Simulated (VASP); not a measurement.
## BaNi2P2 with PBEsol + U: from relaxation to properties

Aim: relax BaNi2P2, then compute properties on the relaxed cell. The steps: magnetic order: ferromagnetic, magnetic order: antiferromagnetic within the cell, magnetic order: antiferromagnetic, q = (0, 0, 1/2), magnetic order: antiferromagnetic, q = (1/2, 1/2, 1/2), magnetic order: antiferromagnetic, q = (1/2, 0, 0), the orders side by side, relaxing cell and atoms (PBEsol + U), second relaxation, single point with fields (PBEsol + U), bands along the symmetry lines (PBEsol + U), density of states (PBEsol + U), bands along the symmetry lines (PBEsol + U + SOC), vibrations at Γ (PBEsol + U) and relaxing the atoms (PBEsol + U), changed input. Left out of this account: 1 further run (bands with PBEsol + U: it shows nothing beyond the runs told). The start is a computed cell from the Materials Project.

Program: VASP 6.6.1. Level of theory: PBEsol, DFT+U (Ni d 3 eV), spin-polarised from a ferromagnetic start; plane waves and PAW (Ba_sv, Ni, P), in the first sound run; inputs show where later runs differ. Results are calculated unless marked as measured.

## (1) Starting point

Symmetry: I4/mmm, No. 139, tetragonal system. The conventional cell has a = 3.909 Å, b = 3.909 Å, c = 12.082 Å, α = 90.00°, β = 90.00°, γ = 90.00°. Nearest to Ba lie 10 P at 3.38 to 4.10 Å and 8 Ni at 3.60 Å and 4 Ba at 3.91 Å. Nearest to Ni lie 4 P at 2.23 Å and 4 Ni at 2.76 Å and 4 Ba at 3.60 Å. P has 4 Ni at 2.23 Å and 5 Ba at 3.38 to 4.10 Å and 9 P at 3.51 to 3.91 Å nearest. Farther neighbours are not listed.

Coordinates:

```cif
data_structure
_symmetry_space_group_name_H-M 'P 1'
_symmetry_Int_Tables_number 1
_cell_length_a 3.9095
_cell_length_b 3.9095
_cell_length_c 6.6436
_cell_angle_alpha 107.111
_cell_angle_beta 107.111
_cell_angle_gamma 90.000
_cell_volume 92.33
loop_
_atom_site_label
_atom_site_type_symbol
_atom_site_fract_x
_atom_site_fract_y
_atom_site_fract_z
_atom_site_occupancy
Ba1 Ba 0.00000 0.00000 0.00000 1
Ni2 Ni 0.75000 0.25000 0.50000 1
Ni3 Ni 0.25000 0.75000 0.50000 1
P4 P 0.33923 0.33923 0.67846 1
P5 P 0.66077 0.66077 0.32154 1
```

## (2) Magnetic order: ferromagnetic

The properties of a magnet depend on its order, so a few collinear patterns are compared first on the cell as listed, beginning with all moments parallel. PBEsol restores the gradient expansion of exchange and is tuned for the cells of solids. A Hubbard U penalises fractional filling of the localised shell, which semilocal functionals favour.

The input, INCAR:

```
SYSTEM = BaNi2P2
PREC = Accurate
ENCUT = 400
EDIFF = 1E-06
NELM = 100
ISMEAR = 0
SIGMA = 0.05
LREAL = .FALSE.
ALGO = Normal
GGA = PS
NBANDS = 30
ISPIN = 2
MAGMOM = 0 1 1 0 0
LDAU = .TRUE.
LDAUTYPE = 2
LDAUL = -1 2 -1
LDAUU = 0 3 0
LDAUJ = 0 0 0
LDAUPRINT = 1
LASPH = .TRUE.
LMAXMIX = 4
LORBIT = 11
LWAVE = .FALSE.
LCHARG = .FALSE.
KPAR = 8
ISIF = 2
```

The input, POSCAR:

```
BaNi2P2
1.0
   -3.9094938842      0.0000000000      0.0000000000
    0.0000000000      3.9094938842      0.0000000000
    1.9547469421     -1.9547469421     -6.0411301560
Ba Ni P
1 2 2
Direct
    0.0000000000      0.0000000000      0.0000000000
    0.7500000000      0.2500000000      0.5000000000
    0.2500000000      0.7500000000      0.5000000000
    0.3392298700      0.3392298700      0.6784597400
    0.6607701300      0.6607701300      0.3215402600
```

The input, KPOINTS:

```
Automatic mesh
0
Gamma
6 6 6
0 0 0
```

PAW data sets: Ba_sv, Ni and P (PBE family, release 64).

The run is started by

```bash
$ mpirun -np 8 vasp_std
```

The log of the run:

```text
[banner, memory and clock lines left out]
running    8 mpi-ranks, on    1 nodes
 distrk:  each k-point on    1 cores,    8 groups
 distr:  one band on    1 cores,    1 groups

 POSCAR found type information on POSCAR BaNiP
 POSCAR found :  3 types and       5 ions
|                                                                             |
|           W    W    AA    RRRRR   N    N  II  N    N   GGGG   !!!           |
|           W    W   A  A   R    R  NN   N  II  NN   N  G    G  !!!           |
|           W    W  A    A  R    R  N N  N  II  N N  N  G       !!!           |
|           W WW W  AAAAAA  RRRRR   N  N N  II  N  N N  G  GGG   !            |
|           WW  WW  A    A  R   R   N   NN  II  N   NN  G    G                |
|           W    W  A    A  R    R  N    N  II  N    N   GGGG   !!!           |
|                                                                             |
|     For optimal performance we recommend to set                             |
|       NCORE = 2 up to number-of-cores-per-socket                            |
|     NCORE specifies how many cores store one orbital (NPAR=cpu/NCORE).      |
|     This setting can greatly improve the performance of VASP for DFT.       |
|     The default, NCORE=1 might be grossly inefficient on modern             |
|     multi-core architectures or massively parallel machines. Do your        |
|     Unfortunately you need to use the default for GW and RPA                |
|     calculations (for HF NCORE is supported but not extensively tested      |
|     yet).                                                                   |
|                                                                             |

|                                                                             |
|               ----> ADVICE to this user running VASP <----                  |
|                                                                             |
|     You enforced a specific xc type in the INCAR file but a different       |
|     [... a line on the potential file left out ...]
|     I HOPE YOU KNOW WHAT YOU ARE DOING!                                     |
|                                                                             |

 LDA part: xc-table for (Slater+PW92), standard interpolation
 POSCAR, INCAR and KPOINTS ok, starting setup
 FFT: planning ... GRIDC
 FFT: planning ... GRID_SOFT
 FFT: planning ... GRID
 WAVECAR not read
 entering main loop
       N       E                     dE             d eps       ncg     rms          rms(c)
DAV:   1     0.258975248551E+03    0.25898E+03   -0.15038E+04  3600   0.115E+03
DAV:   2    -0.592155068594E+01   -0.26490E+03   -0.25159E+03  3786   0.280E+02
DAV:   3    -0.283414572773E+02   -0.22420E+02   -0.21930E+02  4312   0.967E+01
DAV:   4    -0.290875729693E+02   -0.74612E+00   -0.74212E+00  4986   0.164E+01
DAV:   5    -0.291077282438E+02   -0.20155E-01   -0.20149E-01  4668   0.249E+00    0.214E+01
DAV:   6    -0.366386080840E+02   -0.75309E+01   -0.82349E+01  4260   0.133E+02    0.332E+01
DAV:   7    -0.267358843495E+02    0.99027E+01   -0.22121E+01  4560   0.783E+01    0.895E+00
DAV:   8    -0.263217025482E+02    0.41418E+00   -0.47819E+00  5606   0.265E+01    0.396E+00
DAV:   9    -0.263770142434E+02   -0.55312E-01   -0.74964E-01  4852   0.532E+00    0.206E+00
DAV:  10    -0.263690491782E+02    0.79651E-02   -0.74385E-02  5378   0.301E+00    0.841E-01
DAV:  11    -0.263705836167E+02   -0.15344E-02   -0.13919E-02  5164   0.107E+00    0.444E-01
DAV:  12    -0.263713164881E+02   -0.73287E-03   -0.33167E-03  5176   0.462E-01    0.196E-01
DAV:  13    -0.263715950585E+02   -0.27857E-03   -0.48653E-04  5150   0.223E-01    0.723E-02
DAV:  14    -0.263716445191E+02   -0.49461E-04   -0.98472E-05  5118   0.873E-02    0.469E-02
DAV:  15    -0.263716727270E+02   -0.28208E-04   -0.37372E-05  5326   0.627E-02    0.189E-02
DAV:  16    -0.263716770358E+02   -0.43088E-05   -0.11344E-05  4946   0.255E-02    0.721E-03
DAV:  17    -0.263716773112E+02   -0.27538E-06   -0.11960E-06  2768   0.706E-03
   1 F= -.26371677E+02 E0= -.26368903E+02  d E =-.554865E-02  mag=    -0.0004
```

Elapsed: 29 s, on 8 MPI ranks of AMD EPYC 7R43, shared host; peak memory 2.2 GiB.

The logs omit lines about the potential files and the build; timing stands in the text.

OUTCAR, selected parts (step 2):

```text
ion  position               nearest neighbor table
   1  0.000  0.000  0.000-   4 3.38   5 3.38   5 3.38   5 3.38   4 3.38   4 3.38   5 3.38   4 3.38
                             2 3.60   2 3.60   3 3.60   2 3.60   2 3.60   3 3.60   3 3.60   3 3.60
   2  0.750  0.250  0.500-   4 2.23   5 2.23   5 2.23   4 2.23   3 2.76   3 2.76   3 2.76   3 2.76
                             1 3.60   1 3.60   1 3.60   1 3.60
   3  0.250  0.750  0.500-   4 2.23   5 2.23   5 2.23   4 2.23   2 2.76   2 2.76   2 2.76   2 2.76
                             1 3.60   1 3.60   1 3.60   1 3.60
   4  0.339  0.339  0.678-   3 2.23   2 2.23   2 2.23   3 2.23   1 3.38   1 3.38   1 3.38   1 3.38

  LATTYP: Found a body centered tetragonal cell.
 ALAT       =     3.9094938842
 C/A-ratio  =     3.0904921890

 Subroutine GETGRP returns: Found 16 space group operations
 (whereof 16 operations were pure point group operations)

The static configuration has the point symmetry D_4h.

 Found     30 irreducible k-points:

   k-points           NKPTS =     30   k-points in BZ     NKDIM =     30   number of bands    NBANDS=     30

   dimension x,y,z NGX =    28 NGY =   28 NGZ =   48
   dimension x,y,z NGXF=    56 NGYF=   56 NGZF=   96

   ENCUT  =  400.0 eV  29.40 Ry    5.42 a.u.   6.38  6.38 10.83*2*pi/ulx,y,z

   NELECT =      40.0000    total number of electrons

 k-points in reciprocal lattice and weights: Automatic mesh
   0.00000000  0.00000000  0.00000000       0.005
   0.16666667  0.00000000  0.00000000       0.037
   0.33333333  0.00000000  0.00000000       0.037
   0.50000000  0.00000000  0.00000000       0.019
   0.16666667  0.16666667  0.00000000       0.037
   0.33333333  0.16666667  0.00000000       0.074
   0.50000000  0.16666667  0.00000000       0.074
  -0.33333333  0.16666667 -0.00000000       0.074
  -0.16666667  0.16666667  0.00000000       0.019
[...]
0.16666667  0.16666667  0.33333333       0.019
   0.00000000  0.00000000  0.50000000       0.005

atom =   2  type =  2  l = 2

 onsite density matrix

spin component  1

  0.9028  0.0000  0.0000 -0.0000 -0.0000
  0.0000  0.8556  0.0000 -0.0000 -0.0000
  0.0000  0.0000  0.8802 -0.0000 -0.0000
 -0.0000 -0.0000 -0.0000  0.8556 -0.0000
 -0.0000 -0.0000 -0.0000 -0.0000  0.8167

spin component  2

  0.9027  0.0000  0.0000 -0.0000 -0.0000
  0.0000  0.8557  0.0000 -0.0000 -0.0000
  0.0000  0.0000  0.8801 -0.0000 -0.0000
 -0.0000 -0.0000 -0.0000  0.8557 -0.0000
 -0.0000 -0.0000 -0.0000 -0.0000  0.8167

 occupancies and eigenvectors

  o =  0.8167  v =  0.0000  0.0000  0.0000 -0.0000  1.0000  0.0000  0.0000  0.0000  0.0000  0.0000      0.0000  0.0000  0.0000  0.0000  0.0000  0.0000  0.0000  0.0000  0.0000  0.0000
  o =  0.8167  v =  0.0000  0.0000  0.0000  0.0000  0.0000  0.0000 -0.0000 -0.0000 -0.0000  1.0000      0.0000  0.0000  0.0000  0.0000  0.0000  0.0000  0.0000  0.0000  0.0000  0.0000
  o =  0.8556  v =  0.0000 -0.9993 -0.0000 -0.0367  0.0000  0.0000  0.0000  0.0000  0.0000  0.0000      0.0000  0.0000  0.0000  0.0000  0.0000  0.0000  0.0000  0.0000  0.0000  0.0000
  o =  0.8556  v =  0.0000  0.0367  0.0000 -0.9993 -0.0000  0.0000  0.0000  0.0000  0.0000  0.0000      0.0000  0.0000  0.0000  0.0000  0.0000  0.0000  0.0000  0.0000  0.0000  0.0000
  o =  0.8557  v =  0.0000  0.0000  0.0000  0.0000  0.0000  0.0000 -1.0000 -0.0000  0.0088 -0.0000      0.0000  0.0000  0.0000  0.0000  0.0000  0.0000  0.0000  0.0000  0.0000  0.0000
  o =  0.8557  v =  0.0000  0.0000  0.0000  0.0000  0.0000  0.0000 -0.0088  0.0000 -1.0000 -0.0000      0.0000  0.0000  0.0000  0.0000  0.0000  0.0000  0.0000  0.0000  0.0000  0.0000
  o =  0.8801  v =  0.0000  0.0000  0.0000  0.0000  0.0000  0.0000 -0.0000  1.0000  0.0000  0.0000      0.0000  0.0000  0.0000  0.0000  0.0000  0.0000  0.0000  0.0000  0.0000  0.0000
  o =  0.8802  v =  0.0000 -0.0000  1.0000  0.0000 -0.0000  0.0000  0.0000  0.0000  0.0000  0.0000      0.0000  0.0000  0.0000  0.0000  0.0000  0.0000  0.0000  0.0000  0.0000  0.0000
  o =  0.9027  v =  0.0000  0.0000  0.0000  0.0000  0.0000  1.0000  0.0000  0.0000  0.0000  0.0000      0.0000  0.0000  0.0000  0.0000  0.0000  0.0000  0.0000  0.0000  0.0000  0.0000
  o =  0.9028  v =  1.0000  0.0000  0.0000  0.0000  0.0000  0.0000  0.0000  0.0000  0.0000  0.0000      0.0000  0.0000  0.0000  0.0000  0.0000  0.0000  0.0000  0.0000  0.0000  0.0000

atom =   3  type =  2  l = 2

 onsite density matrix

spin component  1

  0.9028 -0.0000  0.0000  0.0000 -0.0000
 -0.0000  0.8556  0.0000 -0.0000 -0.0000
  0.0000  0.0000  0.8802 -0.0000 -0.0000
  0.0000 -0.0000 -0.0000  0.8556  0.0000
 -0.0000 -0.0000 -0.0000  0.0000  0.8167

spin component  2

  0.9027 -0.0000  0.0000  0.0000 -0.0000
 -0.0000  0.8557  0.0000 -0.0000 -0.0000
  0.0000  0.0000  0.8801 -0.0000 -0.0000
  0.0000 -0.0000 -0.0000  0.8557  0.0000
 -0.0000 -0.0000 -0.0000  0.0000  0.8167

 occupancies and eigenvectors

  o =  0.8167  v =  0.0000  0.0000  0.0000 -0.0000 -1.0000  0.0000  0.0000  0.0000  0.0000  0.0000      0.0000  0.0000  0.0000  0.0000  0.0000  0.0000  0.0000  0.0000  0.0000  0.0000
  o =  0.8167  v =  0.0000  0.0000  0.0000  0.0000  0.0000  0.0000  0.0000  0.0000  0.0000 -1.0000      0.0000  0.0000  0.0000  0.0000  0.0000  0.0000  0.0000  0.0000  0.0000  0.0000
  o =  0.8556  v =  0.0000 -0.7888 -0.0000  0.6146 -0.0000  0.0000  0.0000  0.0000  0.0000  0.0000      0.0000  0.0000  0.0000  0.0000  0.0000  0.0000  0.0000  0.0000  0.0000  0.0000
  o =  0.8556  v =  0.0000  0.6146 -0.0000  0.7888  0.0000  0.0000  0.0000  0.0000  0.0000  0.0000      0.0000  0.0000  0.0000  0.0000  0.0000  0.0000  0.0000  0.0000  0.0000  0.0000
  o =  0.8557  v =  0.0000  0.0000  0.0000  0.0000  0.0000  0.0000 -0.5909 -0.0000 -0.8067 -0.0000      0.0000  0.0000  0.0000  0.0000  0.0000  0.0000  0.0000  0.0000  0.0000  0.0000
  o =  0.8557  v =  0.0000  0.0000  0.0000  0.0000  0.0000  0.0000  0.8067 -0.0000 -0.5909  0.0000      0.0000  0.0000  0.0000  0.0000  0.0000  0.0000  0.0000  0.0000  0.0000  0.0000
  o =  0.8801  v =  0.0000  0.0000  0.0000  0.0000  0.0000  0.0000 -0.0000  1.0000 -0.0000  0.0000      0.0000  0.0000  0.0000  0.0000  0.0000  0.0000  0.0000  0.0000  0.0000  0.0000
  o =  0.8802  v =  0.0000  0.0000 -1.0000 -0.0000 -0.0000  0.0000  0.0000  0.0000  0.0000  0.0000      0.0000  0.0000  0.0000  0.0000  0.0000  0.0000  0.0000  0.0000  0.0000  0.0000
  o =  0.9027  v =  0.0000  0.0000  0.0000  0.0000  0.0000  1.0000  0.0000  0.0000  0.0000  0.0000      0.0000  0.0000  0.0000  0.0000  0.0000  0.0000  0.0000  0.0000  0.0000  0.0000
  o =  0.9028  v =  1.0000  0.0000  0.0000  0.0000  0.0000  0.0000  0.0000  0.0000  0.0000  0.0000      0.0000  0.0000  0.0000  0.0000  0.0000  0.0000  0.0000  0.0000  0.0000  0.0000

 average (electrostatic) potential at core
       1 -33.5780       2 -84.4254       3 -84.4254       4 -82.4057       5 -82.4057

 E-fermi :   6.1115

 spin component 1
 k-point     1 :       0.0000    0.0000    0.0000
  band No.  band energies     occupation
    ...
     15       4.2356      1.00000
     16       4.3454      1.00000
     17       4.7396      1.00000
     18       4.7505      1.00000
     19       4.7505      1.00000
     20       6.5735      0.00000
     21       8.0576      0.00000
     22       8.0576      0.00000
     23       8.7505      0.00000
     24       9.4741      0.00000
    ...

 k-point     2 :       0.1667    0.0000    0.0000
  band No.  band energies     occupation
    ...
     15       4.1044      1.00000
     16       4.3056      1.00000
     17       4.3516      1.00000
     18       4.4656      1.00000
     19       5.3277      1.00000
     20       6.3547      0.00000
     21       7.7225      0.00000
     22       7.9463      0.00000
     23       8.2845      0.00000
     24       9.6141      0.00000
    ...

 k-point     3 :       0.3333    0.0000    0.0000
  band No.  band energies     occupation
    ...
     16       3.8796      1.00000
     17       4.0636      1.00000
     18       4.5358      1.00000
     19       5.9419      1.00000
     20       6.0813      0.80334
     21       7.1988      0.00000
     22       7.4278      0.00000
     23       8.6306      0.00000
     24       9.4848      0.00000
     25      10.4321      0.00000
    ...

 k-point     4 :       0.5000    0.0000    0.0000
  band No.  band energies     occupation
    ...
     14       3.4369      1.00000
     15       3.5076      1.00000
     16       3.5956      1.00000
     17       4.1846      1.00000
     18       4.2254      1.00000
     19       6.4312      0.00000
     20       6.4967      0.00000
     21       6.7624      0.00000
     22       7.0649      0.00000
     23       8.3840      0.00000
    ...

 k-point     5 :       0.1667    0.1667    0.0000
  band No.  band energies     occupation
    ...
     15       4.0224      1.00000
     16       4.1195      1.00000
     17       4.3443      1.00000
     18       4.5908      1.00000
     19       5.1158      1.00000
     20       6.4911      0.00000
     21       6.9266      0.00000
     22       7.7581      0.00000
     23       8.5998      0.00000
     24       9.5652      0.00000
    ...

 k-point     6 :       0.3333    0.1667    0.0000
  band No.  band energies     occupation
    ...
     16       3.9449      1.00000
     17       3.9914      1.00000
     18       4.5303      1.00000
     19       5.4900      1.00000
     20       6.0223      0.99417
     21       6.5664      0.00000
     22       6.9461      0.00000
     23       8.7086      0.00000
     24       9.8091      0.00000
     25      10.3107      0.00000
    ...

  Total       -2.5990783     -2.5990783     -3.0603538      0.0000000     -0.0000000      0.0000000
  in kB      -45.0993906    -45.0993906    -53.1034759      0.0000000     -0.0000000      0.0000000
  external PRESSURE =     -47.7674191 kB  Pullay stress =       0.0000000 kB

  energy-cutoff  :      400.00
  volume of cell :       92.33
      direct lattice vectors                 reciprocal lattice vectors
    -3.909493884  0.000000000  0.000000000    -0.255787585  0.000000000 -0.082765970
     0.000000000  3.909493884  0.000000000     0.000000000  0.255787585 -0.082765970
     1.954746942 -1.954746942 -6.041130156     0.000000000  0.000000000 -0.165531941

 POSITION                                       TOTAL-FORCE (eV/Angst)
 -----------------------------------------------------------------------------------
      0.00000      0.00000      0.00000         0.000000     -0.000000      0.000000
     -1.95475      0.00000     -3.02057         0.000000     -0.000000      0.000000
      0.00000      1.95475     -3.02057        -0.000000      0.000000      0.000000
      0.00000     -0.00000     -4.09866        -0.000000      0.000000      0.429821
     -1.95475      1.95475     -1.94247         0.000000     -0.000000     -0.429821
 -----------------------------------------------------------------------------------
    total drift:                               -0.000000      0.000000     -0.000000

  FREE ENERGIE OF THE ION-ELECTRON SYSTEM (eV)
  ---------------------------------------------------
  free  energy   TOTEN  =       -26.3716773112 eV

  energy  without entropy=      -26.3661286600  energy(sigma->0) =      -26.36890299

 total charge
# of ion       s       p       d       tot
------------------------------------------
    1        2.004   5.579   0.360   7.943
    2        0.477   0.550   8.588   9.616
    3        0.477   0.550   8.588   9.616
    4        1.031   1.428   0.000   2.458
    5        1.031   1.428   0.000   2.458
--------------------------------------------------
tot          5.020   9.535  17.536  32.092

 magnetization (x)
# of ion       s       p       d       tot
------------------------------------------
    1       -0.000   0.000  -0.000  -0.000
    2       -0.000  -0.000  -0.000  -0.000
    3       -0.000  -0.000  -0.000  -0.000
    4       -0.000  -0.000   0.000  -0.000
    5       -0.000  -0.000   0.000  -0.000
--------------------------------------------------
tot         -0.000  -0.000  -0.000  -0.000

[... 6 further parts left out ...]
```

The k-mesh is coarse for a metal. A U on the itinerant d states of such a compound is hard to justify; it moves the bands at the Fermi level. Harder data sets than Ba_sv exist (the GW ones), and pressures, volumes and forces can shift noticeably with them. The PAW data sets were made with PBE, which is usual practice but a small mismatch for other functionals. At this level the cell is under a tension of 4.8 GPa, so at these settings it is away from equilibrium.

This step gave:

```
SCF cycles              : 17
electrons               : 40
bands                   : 30
irreducible k-points    : 30
symmetry operations     : 16
free energy (TOTEN)     : -26.37 eV
energy at zero smearing : -26.37 eV
Fermi energy            : 6.112 eV
pressure                : -4.777 GPa
metallic                : yes
```

The spin moment in the PAW sphere vanishes on all atoms.

Force by atom:

| atom | x (eV/Å) | y (eV/Å) | z (eV/Å) | size |
| --- | --- | --- | --- | --- |
| Ba1 | 0.000 | 0.000 | 0.000 | 0.000 |
| Ni2 | 0.000 | 0.000 | 0.000 | 0.000 |
| Ni3 | 0.000 | 0.000 | 0.000 | 0.000 |
| P4 | 0.000 | 0.000 | 0.430 | 0.430 |
| P5 | 0.000 | 0.000 | -0.430 | 0.430 |

The moments fall under 0.1 μB, and the mesh shows no gap.

[end of part 1 of 13]

[Lines on the potential files, build, host, timing and source positions are cut from VASP's logs without a mark.]

[Logs are printed without paths, hosts, clocks, repeated set-up lines and the standing remarks that a program may print on its own settings, such as how far it seeks lower states.]

[Hosts, paths, dates, database ids (printed as entryN), source tags and the programs' standing remarks are cut or masked in the printed files.]

[A measured line is paired with the nearest computed mode of its activity, which favours agreement.]

[In band tables of VASP the shares of atoms and orbitals are scaled to a sum of 1 inside the atoms' spheres.]
